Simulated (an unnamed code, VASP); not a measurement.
# WSeS (2H WSSe monolayer) in two plane-wave programs, part 2 of 2

One calculation is typed for both programs; each brings its own data sets. How far apart do they land? Of the first pair: The structure shown is the start of the unnamed-code relaxation below; VASP solves that cell, so the two are compared at the walk's first step.

VASP 6.6.1 and the unnamed code.

So far. Step 6 (unnamed code: relaxation, PBE): This is the run of step 2 again, met here at its other cell.

## 8. Differences

What differs besides the data sets and the points named for the pairs above, as far as they apply: the data sets hold 36 valence electrons in the unnamed code (on its default PAW (the set named soft_2) files) and 18 in VASP; the cutoff is 420 eV in the unnamed code and 600 eV in VASP; the unnamed code's pressure holds a Pulay correction, VASP's none. Total energies have different zeros and are not compared.

Compared:

| quantity | unnamed code | VASP | difference |
| --- | --- | --- | --- |
| pressure (GPa) | 0.00 | -0.21 | +0.21 |
| gap on the k mesh (eV) | 1.992 | 1.990 | +0.002 |

Forces (eV/Å; atoms numbered as in POSCAR):

| atom | unnamed code x, y, z | VASP x, y, z |
| --- | --- | --- |
| W1 | 0.000, 0.000, 0.001 | 0.000, 0.000, 0.020 |
| S2 | 0.000, 0.000, -0.001 | 0.000, 0.000, -0.068 |
| Se3 | 0.000, 0.000, 0.000 | 0.000, 0.000, 0.047 |

The forces differ by 28 meV/Å r.m.s., where the r.m.s. force is 0.000 eV/Å in the unnamed code and 0.028 eV/Å in VASP: the atoms lie near their places of rest in the unnamed code, so a percentage would say little (all taken over all components). A gap on the mesh is an upper bound, since the band edges may lie between its points; neither run holds spin-orbit coupling, which can move the band edges of a compound of W. Where the cell holds vacuum, a pressure given here is an average over it and none of the material.

## 9. The unnamed code: relaxation, PBE

The two programs are compared at the cell with which this relaxation starts, whose forces are those of its first step.

The structure compared here is the start of the unnamed-code relaxation; VASP solves that cell, so the two are compared at the walk's first step.

Contents of input.yaml:

```yaml
crystal:
  lattice:
    - [3.49713, 0.0, 0.0]
    - [-1.748565, 3.028603, 0.0]
    - [0.0, 0.0, 16.55]
  atoms:
    - { symbol: W, position: [0.0, 0.0, 0.50448543] }
    - { symbol: S, position: [0.33333333, 0.66666667, 0.60504849] }
    - { symbol: Se, position: [0.33333333, 0.66666667, 0.39046608] }
kpoints:
  mp_grid: { grid: [6, 6, 1] }
scf:
  occupations: { method: fermi_dirac, width: 0.05 }
  max_iter: 100
hamiltonian:
  xc: pbe
relax:
  adjacent_minimum: "off"
  f_tol: 0.05
  max_steps: 40
  cell: { fix: [c, alpha, beta] }
```

Command:

```bash
> dft run input.yaml --threads 4 --pin off --max-ram 10240MiB --backend cpu --events-out ev --progress --plain --runs-dir out
```

Numbers of over 12 decimals in the logs are rounded to 6 here.

What it wrote:

```text
[...]
Crystal: 3 atoms, lattice volume = 175.288 Å³
Basis set: ecut = 420 eV, 3421 PW (Γ), exchange–correlation on 48×48×240 points (8 copies of the dense FFT grid, shifted against one another)
Bands: 22, of which v1, the nominal top of the filled ones, is band 18 counted from 1 (17 counted from 0)
Symmetry: 6 space group operations
[...]
k-points: 7 of 36 (time reversal used)
[...]
P = ⅓ Tr σ = -0.0166 GPa (-0.166 kbar)
--- Relaxed structure (5 steps of the walk, 5 accepted, 1 SCFs on fresh bases) ---
[...]
cell:  # Å, volume = 151.6592 Å³
    - [3.252895, -1.807697760210769e-17, 0]
    - [-1.626448, 2.817090, 0]
    - [0, 0, 16.55]
  atoms:
    - { symbol: W, position: [-3.700743401630845e-17, -2.467162295326584e-17, 0.503562] }
    - { symbol: S, position: [0.333333, 0.666667, 0.596417] }
    - { symbol: Se, position: [0.333333, 0.666667, 0.400021] }
[key lines of the parts left out:]
SCF converged after 8 iterations
Free energy (F): -16758.017314 eV
Fermi energy:    1.938846 eV
```

Elapsed: 3.9 s, on 4 threads of Arm Neoverse V2, shared host; peak memory 0.43 GiB.

## 10. VASP: single point, PBE, start cell, pair 3

The same cell, functional, mesh and smearing now go to VASP, with its own data sets.

Contents of INCAR:

```
SYSTEM = WSeS
PREC = Accurate
ENCUT = 520
EDIFF = 1E-06
NELM = 120
ISMEAR = -1
SIGMA = 0.05
LREAL = .FALSE.
ALGO = Normal
GGA = PE
NBANDS = 15
LASPH = .TRUE.
LORBIT = 11
LWAVE = .FALSE.
LCHARG = .FALSE.
ISIF = 2
GGA_COMPAT = .FALSE.
EFERMI = MIDGAP
```

Contents of POSCAR:

```
WSeS
1.0
    3.4971300000      0.0000000000      0.0000000000
   -1.7485650000      3.0286030000      0.0000000000
    0.0000000000      0.0000000000     16.5500000000
W S Se
1 1 1
Direct
    0.0000000000      0.0000000000      0.5044854381
    0.3333333333      0.6666666667      0.6050485196
    0.3333333333      0.6666666667      0.3904661027
```

Contents of KPOINTS:

```
Automatic mesh
0
Gamma
6 6 1
0 0 0
```

The projector-augmented-wave data sets are W, S and Se (PBE family, release 64).

Command:

```bash
> mpirun -np 1 vasp_std
```

What it wrote:

```text
[... set-up lines as in an earlier step ...]
 entering main loop
       N       E                     dE             d eps       ncg     rms          rms(c)
DAV:   1     0.114152161822E+03    0.11415E+03   -0.64221E+03   210   0.920E+02
DAV:   2    -0.908884206046E+01   -0.12324E+03   -0.11651E+03   341   0.171E+02
DAV:   3    -0.231119471127E+02   -0.14023E+02   -0.13848E+02   287   0.655E+01
DAV:   4    -0.234151085369E+02   -0.30316E+00   -0.30284E+00   289   0.118E+01
[...]
DAV:  22    -0.214284655987E+02   -0.11959E-05   -0.45997E-08   210   0.906E-04    0.265E-04
DAV:  23    -0.214284666670E+02   -0.10684E-05   -0.52879E-08   196   0.789E-04    0.219E-04
DAV:  24    -0.214284668082E+02   -0.14114E-06   -0.86067E-09   224   0.342E-04
   1 F= -.21428467E+02 E0= -.21428466E+02  d E =-.754100E-06
```

Parts of OUTCAR (step 10):

```text
  Total       -8.6861520     -8.6861496    -10.5786391      0.0000000      0.0000000      0.0000000
  in kB      -79.3936708    -79.3936488    -96.6914920      0.0000000      0.0000000      0.0000000
  external PRESSURE =     -85.1596039 kB  Pullay stress =       0.0000000 kB

 POSITION                                       TOTAL-FORCE (eV/Angst)
 -----------------------------------------------------------------------------------
      0.00000      0.00000      8.34923         0.000000     -0.000000     -0.204210
     -0.00000      2.01907     10.01355         0.000000      0.000000     -2.865309
     -0.00000      2.01907      6.46221        -0.000000      0.000000      3.069519
 -----------------------------------------------------------------------------------
    total drift:                                0.000000      0.000001     -0.000116

  FREE ENERGIE OF THE ION-ELECTRON SYSTEM (eV)
  ---------------------------------------------------
  free  energy   TOTEN  =       -21.4284668082 eV

  energy  without entropy=      -21.4284660541  energy(sigma->0) =      -21.42846643

[... 3 further parts left out ...]
[key lines of the parts left out:]
E-fermi :  -1.2990
```

## 11. Comparison

What differs besides the data sets and the points named for the pairs above, as far as they apply: the data sets hold 36 valence electrons in the unnamed code (on its default PAW (the set named soft_2) files) and 18 in VASP. Total energies have different zeros and are not compared.

Forces (eV/Å; atoms numbered as in POSCAR):

| atom | unnamed code x, y, z | VASP x, y, z |
| --- | --- | --- |
| W1 | 0.000, 0.000, -0.228 | 0.000, 0.000, -0.204 |
| S2 | 0.000, 0.000, -2.776 | 0.000, 0.000, -2.865 |
| Se3 | 0.000, 0.000, 3.004 | 0.000, 0.000, 3.070 |

The forces differ by 38 meV/Å r.m.s., which is 2.7 % of the r.m.s. force of 1.401 eV/Å (both taken over all components). Where the cell holds vacuum, a pressure given here is an average over it and none of the material.

## 12. Outcome

```
r.m.s. force difference (single point, PBE, start cell, pair 1)           : 28 meV/Å
r.m.s. force difference (single point, PBE, cell relaxed in part, pair 2) : 28 meV/Å
r.m.s. force difference (single point, PBE, start cell, pair 3)           : 2.7 % of the r.m.s. force
```

**Reading.** The r.m.s. force difference is 28 meV/Å (single point, PBE, cell relaxed in part, pair 2), beyond the 12 meV/Å picked in this series as the mark of a large difference. The data sets hold unlike numbers of valence electrons (36 in the unnamed code and 18 in VASP), so part of the differences may come from the potentials. Single point, PBE, start cell, pair 1, VASP with the data sets W, S and Se_sv_GW and a cutoff of 620 eV: r.m.s. force difference goes from 28 to 36 meV/Å. What causes the difference of the single point, PBE, cell relaxed in part, pair 2 pair stays open here. 1 further pair of this series is not shown here. Such differences can come from data sets, numerical settings and the points named under the comparisons, not from the functional's error against experiment.

[Lines on the potential files, build, host, timing and source positions are cut from VASP's logs without a mark.]

[Logs are printed without paths, hosts, clocks, repeated set-up lines and the standing remarks that a program may print on its own settings, such as how far it seeks lower states.]

[Hosts, paths, dates, database ids (printed as entryN), source tags and the programs' standing remarks are cut or masked in the printed files.]

[VASP runs that did not converge can be left out without a line of their own.]
